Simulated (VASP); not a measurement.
# LaAs (F-43m) in VASP: further runs

LaAs is run at these levels: r2SCAN; tasks: single point.

Program: VASP 6.6.1. These are calculated values, not measurements. Logs are shortened: lines on timing, memory, paths and dates and some standing lists are left out, and cuts for length are marked.

## Step 1: The cell of the first run

It takes space group F-43m (No. 216, cubic). Conventional cell: a = 6.800 Å, b = 6.800 Å, c = 6.800 Å, α = 90.00°, β = 90.00°, γ = 90.00°. Within 3.9 Å of La (site symmetry -43m) lie 4 As at 2.94 Å. As (site symmetry -43m) has 4 La at 2.94 Å within 3.9 Å.

## Step 2: Single point, r2SCAN

File POSCAR:

```
LaAs
1.0
    0.0000000000      3.4001315615      3.4001315615
    3.4001315615      0.0000000000      3.4001315615
    3.4001315615      3.4001315615      0.0000000000
La As
1 1
Direct
    0.0000000000      0.0000000000      0.0000000000
    0.2500000000      0.2500000000      0.2500000000
```

File INCAR.step1:

```
SYSTEM = LaAs
PREC = Accurate
ENCUT = 550
ISMEAR = 0
SIGMA = 0.01
LREAL = .False.
LASPH = .True.
NELM = 200
NBANDS = 15
GGA = PE
ALGO = Normal
EDIFF = 1E-5
LWAVE = .True.
LCHARG = .False.
GGA_COMPAT = .False.
LMAXMIX = 6
```

File INCAR.step2:

```
SYSTEM = LaAs
PREC = Accurate
ENCUT = 550
EDIFF = 1E-6
ISMEAR = 0
SIGMA = 0.01
LREAL = .False.
LASPH = .True.
NELM = 200
ALGO = Normal
ISIF = 2
LWAVE = .False.
LCHARG = .False.
METAGGA = R2SCAN
LMIXTAU = .True.
NBANDS = 15
ISTART = 1
GGA_COMPAT = .False.
LMAXMIX = 6
```

File KPOINTS:

```
Automatic mesh
0
Gamma
  6 6 6
  0 0 0
```

Potentials or basis: VASP PAW PBE potentials, release 64 (La, As).

Launch:

```console
$ cat potpaw_PBE.64/La/POTCAR potpaw_PBE.64/As/POTCAR > POTCAR
$ cp INCAR.step1 INCAR
$ mpirun -np 1 vasp_std > vasp.out
$ cp INCAR.step2 INCAR
$ mpirun -np 1 vasp_std > vasp.out
```

OUTCAR:

```text
SYSTEM = LaAs
   PREC = Accurate
   ENCUT = 550
   EDIFF = 1E-6
   ISMEAR = 0
   LREAL = .False.
   LASPH = .True.
   NELM = 200
   ISIF = 2
   METAGGA = R2SCAN
   ISTART = 1

 ion  position               nearest neighbor table
   1  0.000  0.000  0.000-   2 2.94   2 2.94   2 2.94   2 2.94
   2  0.250  0.250  0.250-   1 2.94   1 2.94   1 2.94   1 2.94

  LATTYP: Found a face centered cubic cell.
 ALAT       =     6.8002631230

  Lattice vectors:

 A1 = (   0.0000000000,   3.4001315615,   3.4001315615)
 A2 = (   3.4001315615,   0.0000000000,   3.4001315615)
 A3 = (   3.4001315615,   3.4001315615,   0.0000000000)

Analysis of symmetry for initial positions (statically):
=====================================================================
 Subroutine PRICEL returns:
 Original cell was already a primitive cell.

 Routine SETGRP: Setting up the symmetry group for a
 face centered cubic supercell.

 Subroutine GETGRP returns: Found 24 space group operations
 (whereof 24 operations were pure point group operations)
 out of a pool of 48 trial point group operations.

The static configuration has the point symmetry T_d .

Analysis of symmetry for dynamics (positions and initial velocities):
=====================================================================
 Subroutine PRICEL returns:
 Original cell was already a primitive cell.

 Routine SETGRP: Setting up the symmetry group for a
 face centered cubic supercell.

 Subroutine GETGRP returns: Found 24 space group operations
 (whereof 24 operations were pure point group operations)
 out of a pool of 48 trial point group operations.

The dynamic configuration has the point symmetry T_d .

 Subroutine INISYM returns: Found 24 space group operations
 (whereof 24 operations are pure point group operations),
 and found     1 'primitive' translations

----------------------------------------------------------------------------------------

                                     Primitive cell

  volume of cell :      78.6171

  direct lattice vectors                    reciprocal lattice vectors
     0.000000000  3.400131561  3.400131561    -0.147053133  0.147053133  0.147053133
     3.400131561  0.000000000  3.400131561     0.147053133 -0.147053133  0.147053133
     3.400131561  3.400131561  0.000000000     0.147053133  0.147053133 -0.147053133

  length of vectors
     4.808512168  4.808512168  4.808512168     0.254703498  0.254703498  0.254703498

  position of ions in fractional coordinates (direct lattice)
     0.000000000  0.000000000  0.000000000
     0.250000000  0.250000000  0.250000000

  ion indices of the primitive-cell ions
   primitive index   ion index
                 1           1
                 2           2

----------------------------------------------------------------------------------------

 KPOINTS: Automatic mesh

Automatic generation of k-mesh.
 Grid dimensions read from file:
 generate k-points for:    6    6    6

 Generating k-lattice:

  Cartesian coordinates                     Fractional coordinates (reciprocal lattice)
    -0.024508856  0.024508856  0.024508856     0.166666667  0.000000000  0.000000000
     0.024508856 -0.024508856  0.024508856     0.000000000  0.166666667  0.000000000
     0.024508856  0.024508856 -0.024508856     0.000000000  0.000000000  0.166666667

  Length of vectors
     0.042450583  0.042450583  0.042450583

  Shift w.r.t. Gamma in fractional coordinates (k-lattice)
     0.000000000  0.000000000  0.000000000

 Subroutine IBZKPT returns following result:
 ===========================================

 Found     16 irreducible k-points:

 Following reciprocal coordinates:
            Coordinates               Weight
  0.000000  0.000000  0.000000      1.000000
  0.166667  0.000000  0.000000      8.000000
  0.333333  0.000000  0.000000      8.000000
  0.500000  0.000000  0.000000      4.000000
  0.166667  0.166667  0.000000      6.000000
  0.333333  0.166667  0.000000     24.000000
[... 8 lines left out ...]
 -0.333333  0.333333  0.166667     24.000000
 -0.333333  0.500000  0.166667     12.000000
   k-points           NKPTS =     16   k-points in BZ     NKDIM =     16   number of bands    NBANDS=     15
   number of dos      NEDOS =    301   number of ions     NIONS =      2
   total plane-waves  NPLWV =  64000
   dimension x,y,z NGX =    40 NGY =   40 NGZ =   40
   dimension x,y,z NGXF=    80 NGYF=   80 NGZF=   80
   ions per type =               1   1
   NGX,Y,Z   is equivalent  to a cutoff of  13.83, 13.83, 13.83 a.u.
   NGXF,Y,Z  is equivalent  to a cutoff of  27.66, 27.66, 27.66 a.u.
 SYSTEM =  LaAs
   PREC   = accura    normal or accurate (medium, high low for compatibility)
   ISTART =      1    job   : 0-new  1-cont  2-samecut
   ICHARG =      0    charge: 1-file 2-atom 10-const
   ISPIN  =      1    spin polarized calculation?
   LNONCOLLINEAR =      F non collinear calculations
   LSORBIT =      F    spin-orbit coupling
   LASPH  =      T    aspherical Exc in radial PAW
   ENCUT  =  550.0 eV  40.42 Ry    6.36 a.u.   9.19  9.19  9.19*2*pi/ulx,y,z
   NELM   =    200;   NELMIN=  2; NELMDL=  0     # of ELM steps
   EDIFF  = 0.1E-05   stopping-criterion for ELM
   LREAL  =      F    real-space projection
   EDIFFG = 0.1E-04   stopping-criterion for IOM
   NSW    =      0    number of steps for IOM
   IBRION =     -1    ionic relax: 0-MD 1-quasi-New 2-CG
   NFREE  =      0    steps in history (QN), initial steepest desc. (CG)
   ISIF   =      2    stress and relaxation
   ISYM   =      2    0-nonsym 1-usesym 2-fastsym
   POTIM  = 0.5000    time-step for ionic-motion
   TEBEG  =    0.0;   TEEND  =   0.0 temperature during run
   PSTRESS=    0.0 pullay stress
   NELECT =      16.0000    total number of electrons
   NUPDOWN=      -1.0000    fix difference up-down
   EMIN   =  10.00;   EMAX   =-10.00  energy-range for DOS
   EFERMI =   0.00;   METHOD = LEGACY
   ISMEAR =     0;   SIGMA  =   0.01  broadening in eV -4-tet -1-fermi 0-gaus
   EFERMI_NEDOS =   21; number of points for ismear=-14 and -15
   IALGO  =     38    algorithm
   IMIX   =      4    mixing-type and parameters
     AMIX     =   0.40;   BMIX     =  1.00
     AMIX_MAG =   1.60;   BMIX_MAG =  1.00
  volume/ion in A,a.u.               =      39.31       265.27
  Fermi-wavevector in a.u.,A,eV,Ry     =   0.962962  1.819734 12.616623  0.927296
  Thomas-Fermi vector in A             =   2.092466
   LORBIT       =      0    0 simple, 1 ext, 2 COOP (PROOUT), +10 PAW based schemes
   METAGGA = R2SCAN    functional components
   LHFCALC =     F    Hartree Fock is set to
   AEXX    =    0.0000 exact exchange contribution
   IVDW    =     0    specifies the selected vdW correction
   LEPSILON=     F    determine dielectric tensor
   LRPA    =     F    only Hartree local field effects (RPA)
 non-spin polarized calculation
 Gauss-broadening in eV      SIGMA  =   0.01
  energy-cutoff  :      550.00
  volume of cell :       78.62
 maximum number of plane-waves:      2332
 NGX is ok and might be reduce to    40
   NGX = 19   NGY = 19   NGZ = 19

 number of electron      16.0000000 magnetization

 Free energy of the ion-electron system (eV)
  ---------------------------------------------------
  ext. energy  EPLUGINS =         0.00000000
  ---------------------------------------------------
  free energy    TOTEN  =       -47.11930282 eV

  energy without entropy =      -47.11930282  energy(sigma->0) =      -47.11930282

 E-fermi :   3.1980     XC(G=0):  -8.5121

 val. band max:        3.0567743609   @ k =  -0.3333   0.5000   0.1667
 cond. band min:       4.7649760971   @ k =  -0.3333   0.5000   0.1667
 fundamental gap:      1.7082017362
 Fermi energy:         3.1979712967

 k-point     1 :       0.0000    0.0000    0.0000
  band No.  band energies     occupation
      1     -30.0777      2.00000
      2     -13.2966      2.00000
      3     -13.2966      2.00000
      4     -13.2966      2.00000
      5      -6.2696      2.00000
      6       1.8745      2.00000
      7       1.8745      2.00000
      8       1.8745      2.00000
      9       5.0393      0.00000
     10       6.1848      0.00000
     11       6.1848      0.00000
     12       6.1848      0.00000
     13       6.3600      0.00000
     14       6.3600      0.00000
     15       6.3600      0.00000

 k-point     2 :       0.1667    0.0000    0.0000
  band No.  band energies     occupation
      1     -30.0746      2.00000
      2     -13.3682      2.00000
      3     -13.3046      2.00000
      4     -13.3046      2.00000
      5      -6.1345      2.00000
      6       1.7186      2.00000
      7       1.9848      2.00000
      8       1.9848      2.00000
      9       5.4805      0.00000
     10       6.0215      0.00000
     11       6.0215      0.00000
     12       6.1657      0.00000
     13       6.2972      0.00000
     14       6.2972      0.00000
     15       6.3616      0.00000

 k-point     3 :       0.3333    0.0000    0.0000
  band No.  band energies     occupation
      1     -30.0684      2.00000
      2     -13.5048      2.00000
      3     -13.3207      2.00000
      4     -13.3206      2.00000
      5      -5.8828      2.00000
      6       1.7293      2.00000
      7       2.1845      2.00000
      8       2.1845      2.00000
      9       5.7983      0.00000
     10       5.9706      0.00000
     11       5.9706      0.00000
     12       6.1369      0.00000
     13       6.3026      0.00000
     14       6.3026      0.00000
     15       6.3648      0.00000
[... 199 lines left out ...]
 k-point    15 :      -0.3333    0.3333    0.1667
  band No.  band energies     occupation
      1     -30.0622      2.00000
      2     -13.5511      2.00000
      3     -13.4035      2.00000
      4     -13.3577      2.00000
      5      -5.6308      2.00000
      6       1.9853      2.00000
      7       2.0726      2.00000
      8       2.8224      2.00000
      9       4.9806      0.00000
     10       5.9314      0.00000
     11       6.1051      0.00000
     12       6.1814      0.00000
     13       6.2741      0.00000
     14       6.3265      0.00000
     15       6.4123      0.00000

 k-point    16 :      -0.3333    0.5000    0.1667
  band No.  band energies     occupation
      1     -30.0611      2.00000
      2     -13.5638      2.00000
      3     -13.3994      2.00000
      4     -13.3755      2.00000
      5      -5.5900      2.00000
      6       1.5870      2.00000
      7       2.5088      2.00000
      8       3.0568      2.00000
      9       4.7650      0.00000
     10       5.9251      0.00000
     11       6.1078      0.00000
     12       6.1930      0.00000
     13       6.2535      0.00000
     14       6.3440      0.00000
     15       6.4255      0.00000

------------------------ aborting loop because EDIFF is reached ----------------------------------------

  FORCE on cell =-STRESS in cart. coord.  units (eV):
  Direction    XX          YY          ZZ          XY          YZ          ZX
  --------------------------------------------------------------------------------------
  -------------------------------------------------------------------------------------
  Total       -0.0313759     -0.0313759     -0.0313759      0.0000000     -0.0000000     -0.0000000
  in kB       -0.6394253     -0.6394253     -0.6394253      0.0000000     -0.0000000     -0.0000000
  external PRESSURE =      -0.6394253 kB  Pullay stress =       0.0000000 kB

 VOLUME and BASIS-vectors are now :
 -----------------------------------------------------------------------------
  energy-cutoff  :      550.00
  volume of cell :       78.62
      direct lattice vectors                 reciprocal lattice vectors
     0.000000000  3.400131561  3.400131561    -0.147053133  0.147053133  0.147053133
     3.400131561  0.000000000  3.400131561     0.147053133 -0.147053133  0.147053133
     3.400131561  3.400131561  0.000000000     0.147053133  0.147053133 -0.147053133

 POSITION                                       TOTAL-FORCE (eV/Angst)
 -----------------------------------------------------------------------------------
      0.00000      0.00000      0.00000         0.000000      0.000000      0.000000
      1.70007      1.70007      1.70007        -0.000000     -0.000000     -0.000000
 -----------------------------------------------------------------------------------
    total drift:                               -0.000000     -0.000000     -0.000000

  FREE ENERGIE OF THE ION-ELECTRON SYSTEM (eV)
  ---------------------------------------------------
  free  energy   TOTEN  =       -47.1193028230 eV

  energy  without entropy=      -47.1193028230  energy(sigma->0) =      -47.11930282
```

Run time: 2.4 min. Hardware: 1 thread of Intel Xeon (Emerald Rapids), shared host; peak memory 0.28 GiB.

What came out:

```
Free energy            : -47.1193 eV
Pressure               : -0.1 GPa
Band gap on the k mesh : 1.71 eV
```

Levels at points of the mesh, in eV from the valence-band top:
```csv
k point,band 6,band 7,band 8,band 9,band 10,band 11
"(0.00, 0.00, 0.00)",-1.18,-1.18,-1.18,1.98,3.13,3.13
"(0.50, 0.00, 0.00)",-1.16,-0.79,-0.79,2.74,2.99,2.99
"(0.50, 0.50, 0.00)",-1.85,-0.02,-0.02,1.77,2.91,3.08
```

Caveat: the structure was generated, so it needn't be the stable form of LaAs; the PAW data sets were made with another functional, which shifts forces and pressure a little; spin-orbit coupling is left out, which moves the levels of the heavy elements. A k mesh can miss the band edges.

[end of part 1 of 2]
